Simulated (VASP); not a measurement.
# BCl2 (Fm-3m) in VASP: single point with r2SCAN

Aim: the single point of BCl2 with r2SCAN.

All numbers are computed with VASP 6.6.1; they aren't measurements. Logs are shortened: lines on timing, memory, paths and dates and some standing lists are left out, and cuts for length are marked.

## 1. The cell of the first run

Symmetry: Fm-3m, No. 225, cubic system. The conventional cell has a = 6.389 Å, b = 6.389 Å, c = 6.389 Å, α = 90.00°, β = 90.00°, γ = 90.00°. Within 3.6 Å of Cl (site symmetry -43m) lie 4 B at 2.77 Å and 6 Cl at 3.19 Å. Within 3.6 Å of B (site symmetry m-3m) lie 8 Cl at 2.77 Å.

## 2. Single point, r2SCAN

The input, POSCAR:

```
BCl2
1.0
    0.0000000000      3.1946550000      3.1946550000
    3.1946550000      0.0000000000      3.1946550000
    3.1946550000      3.1946550000      0.0000000000
Cl B
2 1
Direct
    0.2500000000      0.2500000000      0.2500000000
    0.7500000000      0.7500000000      0.7500000000
    0.0000000000      0.0000000000      0.0000000000
```

The input, INCAR.step1:

```
SYSTEM = BCl2
PREC = Accurate
ENCUT = 550
ISMEAR = -1
SIGMA = 0.1
LREAL = .FALSE.
LASPH = .TRUE.
NELM = 120
NBANDS = 16
GGA = PE
ALGO = Normal
EDIFF = 1E-5
LWAVE = .TRUE.
LCHARG = .FALSE.
GGA_COMPAT = .FALSE.
```

The input, INCAR.step2:

```
SYSTEM = BCl2
PREC = Accurate
ENCUT = 550
EDIFF = 1E-6
ISMEAR = -1
SIGMA = 0.1
LREAL = .FALSE.
LASPH = .TRUE.
NELM = 120
ALGO = Normal
ISIF = 2
LWAVE = .FALSE.
LCHARG = .FALSE.
METAGGA = R2SCAN
LMIXTAU = .TRUE.
NBANDS = 16
ISTART = 1
GGA_COMPAT = .FALSE.
```

The input, KPOINTS:

```
Automatic mesh
0
G
  9 9 9
  0 0 0
```

Potentials or basis: VASP PAW PBE potentials, release 64 (Cl, B).

Launch:

```
$ cat potpaw_PBE.64/Cl/POTCAR potpaw_PBE.64/B/POTCAR > POTCAR
$ cp INCAR.step1 INCAR
$ mpirun -np 1 vasp_std > vasp.out
$ cp INCAR.step2 INCAR
$ mpirun -np 1 vasp_std > vasp.out
```

OUTCAR:

```text
SYSTEM = BCl2
   PREC = Accurate
   ENCUT = 550
   EDIFF = 1E-6
   ISMEAR = -1
   LREAL = .FALSE.
   LASPH = .TRUE.
   NELM = 120
   ISIF = 2
   METAGGA = R2SCAN
   ISTART = 1

 ion  position               nearest neighbor table
   1  0.250  0.250  0.250-
   2  0.750  0.750  0.750-
   3  0.000  0.000  0.000-

  LATTYP: Found a face centered cubic cell.
 ALAT       =     6.3893100000

  Lattice vectors:

 A1 = (   0.0000000000,   3.1946550000,   3.1946550000)
 A2 = (   3.1946550000,   0.0000000000,   3.1946550000)
 A3 = (   3.1946550000,   3.1946550000,   0.0000000000)

Analysis of symmetry for initial positions (statically):
=====================================================================
 Subroutine PRICEL returns:
 Original cell was already a primitive cell.

 Routine SETGRP: Setting up the symmetry group for a
 face centered cubic supercell.

 Subroutine GETGRP returns: Found 48 space group operations
 (whereof 48 operations were pure point group operations)
 out of a pool of 48 trial point group operations.

The static configuration has the point symmetry O_h .

Analysis of symmetry for dynamics (positions and initial velocities):
=====================================================================
 Subroutine PRICEL returns:
 Original cell was already a primitive cell.

 Routine SETGRP: Setting up the symmetry group for a
 face centered cubic supercell.

 Subroutine GETGRP returns: Found 48 space group operations
 (whereof 48 operations were pure point group operations)
 out of a pool of 48 trial point group operations.

The dynamic configuration has the point symmetry O_h .

 Subroutine INISYM returns: Found 48 space group operations
 (whereof 48 operations are pure point group operations),
 and found     1 'primitive' translations

----------------------------------------------------------------------------------------

                                     Primitive cell

  volume of cell :      65.2082

  direct lattice vectors                    reciprocal lattice vectors
     0.000000000  3.194655000  3.194655000    -0.156511423  0.156511423  0.156511423
     3.194655000  0.000000000  3.194655000     0.156511423 -0.156511423  0.156511423
     3.194655000  3.194655000  0.000000000     0.156511423  0.156511423 -0.156511423

  length of vectors
     4.517924428  4.517924428  4.517924428     0.271085737  0.271085737  0.271085737

  position of ions in fractional coordinates (direct lattice)
     0.250000000  0.250000000  0.250000000
     0.750000000  0.750000000  0.750000000
     0.000000000  0.000000000  0.000000000

  ion indices of the primitive-cell ions
   primitive index   ion index
                 1           1
                 2           2
                 3           3

----------------------------------------------------------------------------------------

 KPOINTS: Automatic mesh

Automatic generation of k-mesh.
 Grid dimensions read from file:
 generate k-points for:    9    9    9

 Generating k-lattice:

  Cartesian coordinates                     Fractional coordinates (reciprocal lattice)
    -0.017390158  0.017390158  0.017390158     0.111111111  0.000000000  0.000000000
     0.017390158 -0.017390158  0.017390158     0.000000000  0.111111111  0.000000000
     0.017390158  0.017390158 -0.017390158     0.000000000  0.000000000  0.111111111

  Length of vectors
     0.030120637  0.030120637  0.030120637

  Shift w.r.t. Gamma in fractional coordinates (k-lattice)
     0.000000000  0.000000000  0.000000000

 Subroutine IBZKPT returns following result:
 ===========================================

 Found     35 irreducible k-points:

 Following reciprocal coordinates:
            Coordinates               Weight
  0.000000  0.000000  0.000000      1.000000
  0.111111  0.000000  0.000000      8.000000
  0.222222  0.000000  0.000000      8.000000
  0.333333  0.000000  0.000000      8.000000
  0.444444  0.000000  0.000000      8.000000
  0.111111  0.111111  0.000000      6.000000
[... 16 lines left out ...]
 -0.333333  0.333333  0.000000     12.000000
  0.444444  0.444444  0.000000      6.000000
 [... further k-points ...]
   k-points           NKPTS =     35   k-points in BZ     NKDIM =     35   number of bands    NBANDS=     16
   number of dos      NEDOS =    301   number of ions     NIONS =      3
   total plane-waves  NPLWV =  46656
   dimension x,y,z NGX =    36 NGY =   36 NGZ =   36
   dimension x,y,z NGXF=    72 NGYF=   72 NGZF=   72
   ions per type =               2   1
   NGX,Y,Z   is equivalent  to a cutoff of  13.25, 13.25, 13.25 a.u.
   NGXF,Y,Z  is equivalent  to a cutoff of  26.49, 26.49, 26.49 a.u.
 SYSTEM =  BCl2
   PREC   = accura    normal or accurate (medium, high low for compatibility)
   ISTART =      1    job   : 0-new  1-cont  2-samecut
   ICHARG =      0    charge: 1-file 2-atom 10-const
   ISPIN  =      1    spin polarized calculation?
   LNONCOLLINEAR =      F non collinear calculations
   LSORBIT =      F    spin-orbit coupling
   LASPH  =      T    aspherical Exc in radial PAW
   ENCUT  =  550.0 eV  40.42 Ry    6.36 a.u.   8.64  8.64  8.64*2*pi/ulx,y,z
   NELM   =    120;   NELMIN=  2; NELMDL=  0     # of ELM steps
   EDIFF  = 0.1E-05   stopping-criterion for ELM
   LREAL  =      F    real-space projection
   EDIFFG = 0.1E-04   stopping-criterion for IOM
   NSW    =      0    number of steps for IOM
   IBRION =     -1    ionic relax: 0-MD 1-quasi-New 2-CG
   NFREE  =      0    steps in history (QN), initial steepest desc. (CG)
   ISIF   =      2    stress and relaxation
   ISYM   =      2    0-nonsym 1-usesym 2-fastsym
   POTIM  = 0.5000    time-step for ionic-motion
   TEBEG  =    0.0;   TEEND  =   0.0 temperature during run
   PSTRESS=    0.0 pullay stress
   NELECT =      17.0000    total number of electrons
   NUPDOWN=      -1.0000    fix difference up-down
   EMIN   =  10.00;   EMAX   =-10.00  energy-range for DOS
   EFERMI =   0.00;   METHOD = LEGACY
   ISMEAR =    -1;   SIGMA  =   0.10  broadening in eV -4-tet -1-fermi 0-gaus
   EFERMI_NEDOS =   21; number of points for ismear=-14 and -15
   IALGO  =     38    algorithm
   IMIX   =      4    mixing-type and parameters
     AMIX     =   0.40;   BMIX     =  1.00
     AMIX_MAG =   1.60;   BMIX_MAG =  1.00
  volume/ion in A,a.u.               =      21.74       146.68
  Fermi-wavevector in a.u.,A,eV,Ry     =   1.045821  1.976314 14.881245  1.093741
  Thomas-Fermi vector in A             =   2.180633
   LORBIT       =      0    0 simple, 1 ext, 2 COOP (PROOUT), +10 PAW based schemes
   METAGGA = R2SCAN    functional components
   LHFCALC =     F    Hartree Fock is set to
   AEXX    =    0.0000 exact exchange contribution
   IVDW    =     0    specifies the selected vdW correction
   LEPSILON=     F    determine dielectric tensor
   LRPA    =     F    only Hartree local field effects (RPA)
 non-spin polarized calculation
  energy-cutoff  :      550.00
  volume of cell :       65.21
 maximum number of plane-waves:      1932
   NGX = 17   NGY = 17   NGZ = 17

 number of electron      16.9999996 magnetization

 Free energy of the ion-electron system (eV)
  ---------------------------------------------------
  ext. energy  EPLUGINS =         0.00000000
  ---------------------------------------------------
  free energy    TOTEN  =       -15.69999036 eV

  energy without entropy =      -15.58976310  energy(sigma->0) =      -15.64487673

 E-fermi :   0.4008     XC(G=0):  -9.1992

 val. band max:        0.3963661501   @ k =   0.4444   0.2222   0.0000
 cond. band min:       0.4093397729   @ k =  -0.2222   0.1111   0.0000
 fundamental gap:      0.0129736228
 Fermi energy:         0.4007509139

 k-point     1 :       0.0000    0.0000    0.0000
  band No.  band energies     occupation
      1     -14.9226      2.00000
      2     -13.1323      2.00000
      3      -2.6886      2.00000
      4      -2.1655      2.00000
      5      -2.1655      2.00000
      6      -2.1655      2.00000
[... 8 lines left out ...]
     15      10.4833      0.00000
     16      13.9242      0.00000

 k-point     2 :       0.1111    0.0000    0.0000
  band No.  band energies     occupation
      1     -14.8674      2.00000
      2     -13.1825      2.00000
      3      -3.0846      2.00000
      4      -2.1996      2.00000
      5      -2.1669      2.00000
      6      -2.1668      2.00000
[... 8 lines left out ...]
     15      10.6942      0.00000
     16      13.6704      0.00000

 k-point     3 :       0.2222    0.0000    0.0000
  band No.  band energies     occupation
      1     -14.7080      2.00000
      2     -13.3291      2.00000
      3      -3.7972      2.00000
      4      -2.1592      2.00000
      5      -2.1591      2.00000
      6      -2.1543      2.00000
[... 8 lines left out ...]
     15      11.2432      0.00000
     16      13.6931      0.00000

 k-point     4 :       0.3333    0.0000    0.0000
  band No.  band energies     occupation
      1     -14.4634      2.00000
      2     -13.5592      2.00000
      3      -4.3758      2.00000
      4      -2.1231      2.00000
      5      -2.1231      2.00000
      6      -2.0952      2.00000
[... 8 lines left out ...]
     15      11.8514      0.00000
     16      14.1742      0.00000

 k-point     5 :       0.4444    0.0000    0.0000
  band No.  band energies     occupation
      1     -14.1645      2.00000
      2     -13.8488      2.00000
      3      -4.6872      2.00000
      4      -2.0705      2.00000
      5      -2.0705      2.00000
      6      -2.0640      2.00000
[... 8 lines left out ...]
     15      12.1360      0.00000
     16      14.8432      0.00000

 k-point     6 :       0.1111    0.1111    0.0000
  band No.  band energies     occupation
      1     -14.8501      2.00000
      2     -13.1961      2.00000
      3      -3.1921      2.00000
      4      -2.3614      2.00000
      5      -2.3613      2.00000
      6      -1.9038      2.00000
[... 8 lines left out ...]
     15      10.8453      0.00000
     16      13.7894      0.00000

 k-point     7 :       0.2222    0.1111    0.0000
  band No.  band energies     occupation
      1     -14.7292      2.00000
      2     -13.3020      2.00000
      3      -3.7939      2.00000
      4      -2.4987      2.00000
      5      -2.4384      2.00000
      6      -1.6742      2.00000
[... 8 lines left out ...]
     15      11.2820      0.00000
     16      13.6749      0.00000

 k-point     8 :       0.3333    0.1111    0.0000
  band No.  band energies     occupation
      1     -14.5194      2.00000
      2     -13.4920      2.00000
      3      -4.4046      2.00000
      4      -2.5430      2.00000
      5      -2.4425      2.00000
      6      -1.5609      2.00000
[... 8 lines left out ...]
     15      11.9231      0.00000
     16      13.6296      0.00000

 k-point     9 :       0.4444    0.1111    0.0000
  band No.  band energies     occupation
      1     -14.2477      2.00000
      2     -13.7485      2.00000
      3      -4.7972      2.00000
      4      -2.4720      2.00000
      5      -2.4655      2.00000
      6      -1.7058      2.00000
[... 8 lines left out ...]
     15      12.4752      0.00000
     16      13.9275      0.00000
[... 172 lines left out ...]
 k-point    19 :      -0.2222    0.2222    0.0000
  band No.  band energies     occupation
      1     -14.4037      2.00000
      2     -13.5879      2.00000
      3      -4.7447      2.00000
      4      -2.6907      2.00000
      5      -2.0176      2.00000
      6      -1.9694      2.00000
[... 8 lines left out ...]
     15      12.2382      0.00000
     16      14.2298      0.00000

 k-point    20 :       0.3333    0.3333    0.0000
  band No.  band energies     occupation
      1     -14.4142      2.00000
      2     -13.5159      2.00000
      3      -5.1023      2.00000
      4      -3.1080      2.00000
      5      -3.1080      2.00000
      6      -0.3121      1.99840
[... 8 lines left out ...]
     15      12.7695      0.00000
     16      13.7448      0.00000

 k-point    21 :       0.4444    0.3333    0.0000
  band No.  band energies     occupation
      1     -14.2786      2.00000
      2     -13.6175      2.00000
      3      -5.4316      2.00000
      4      -3.2012      2.00000
      5      -3.1726      2.00000
      6      -0.3943      1.99930
[... 8 lines left out ...]
     15      13.1861      0.00000
     16      13.4132      0.00000

 k-point    22 :      -0.4444    0.3333    0.0000
  band No.  band energies     occupation
      1     -14.1173      2.00000
      2     -13.7725      2.00000
      3      -5.5679      2.00000
      4      -3.2100      2.00000
      5      -3.0746      2.00000
      6      -0.6887      1.99996
[... 8 lines left out ...]
     15      13.0027      0.00000
     16      13.6188      0.00000

 k-point    23 :      -0.3333    0.3333    0.0000
  band No.  band energies     occupation
      1     -13.9631      2.00000
      2     -13.9522      2.00000
      3      -5.4618      2.00000
      4      -3.1068      2.00000
      5      -2.8190      2.00000
      6      -1.1626      2.00000
[... 8 lines left out ...]
     15      13.2454      0.00000
     16      13.9944      0.00000

 k-point    24 :       0.4444    0.4444    0.0000
  band No.  band energies     occupation
      1     -14.2408      2.00000
      2     -13.6182      2.00000
      3      -5.6577      2.00000
      4      -3.3069      2.00000
      5      -3.3069      2.00000
      6      -0.2464      1.99691
[... 8 lines left out ...]
     15      12.8910      0.00000
     16      13.9075      0.00000

 [... further k-points ...]

------------------------ aborting loop because EDIFF is reached ----------------------------------------

  FORCE on cell =-STRESS in cart. coord.  units (eV):
  Direction    XX          YY          ZZ          XY          YZ          ZX
  --------------------------------------------------------------------------------------
  -------------------------------------------------------------------------------------
  Total       -2.0266752     -2.0266752     -2.0266752      0.0000000     -0.0000000     -0.0000000
  in kB      -49.7958144    -49.7958144    -49.7958144      0.0000000     -0.0000000     -0.0000000
  external PRESSURE =     -49.7958144 kB  Pullay stress =       0.0000000 kB

 VOLUME and BASIS-vectors are now :
 -----------------------------------------------------------------------------
  energy-cutoff  :      550.00
  volume of cell :       65.21
      direct lattice vectors                 reciprocal lattice vectors
     0.000000000  3.194655000  3.194655000    -0.156511423  0.156511423  0.156511423
     3.194655000  0.000000000  3.194655000     0.156511423 -0.156511423  0.156511423
     3.194655000  3.194655000  0.000000000     0.156511423  0.156511423 -0.156511423

 POSITION                                       TOTAL-FORCE (eV/Angst)
 -----------------------------------------------------------------------------------
      1.59733      1.59733      1.59733        -0.000000     -0.000000      0.000000
      4.79198      4.79198      4.79198         0.000000      0.000000     -0.000000
      0.00000      0.00000      0.00000        -0.000000      0.000000     -0.000000
 -----------------------------------------------------------------------------------
    total drift:                                0.000000      0.000000      0.000000

  FREE ENERGIE OF THE ION-ELECTRON SYSTEM (eV)
  ---------------------------------------------------
  free  energy   TOTEN  =       -15.6999903649 eV

  energy  without entropy=      -15.5897631038  energy(sigma->0) =      -15.64487673
```

Run time: 2.9 min. Hardware: 1 thread of Intel Xeon 8259CL, shared host; peak memory 0.22 GiB.

Results:

```
Free energy            : -15.7000 eV
Pressure               : -5.0 GPa
Band gap on the k mesh : zero (an odd number of electrons rules out a gap without spin polarisation)
```

Levels at points of the mesh, in eV from the Fermi level:
```csv
k point,band 6,band 7,band 8,band 9,band 10,band 11,band 12,band 13
"(0.00, 0.00, 0.00)",-2.57,-1.15,-1.15,-1.15,2.98,2.98,2.98,9.53
```

Caveat: the cell stands under tension; the PAW data sets were made with another functional, which shifts forces and pressure a little; an odd number of electrons without spin polarisation forces a metal; a magnetic or distorted state may lie lower.
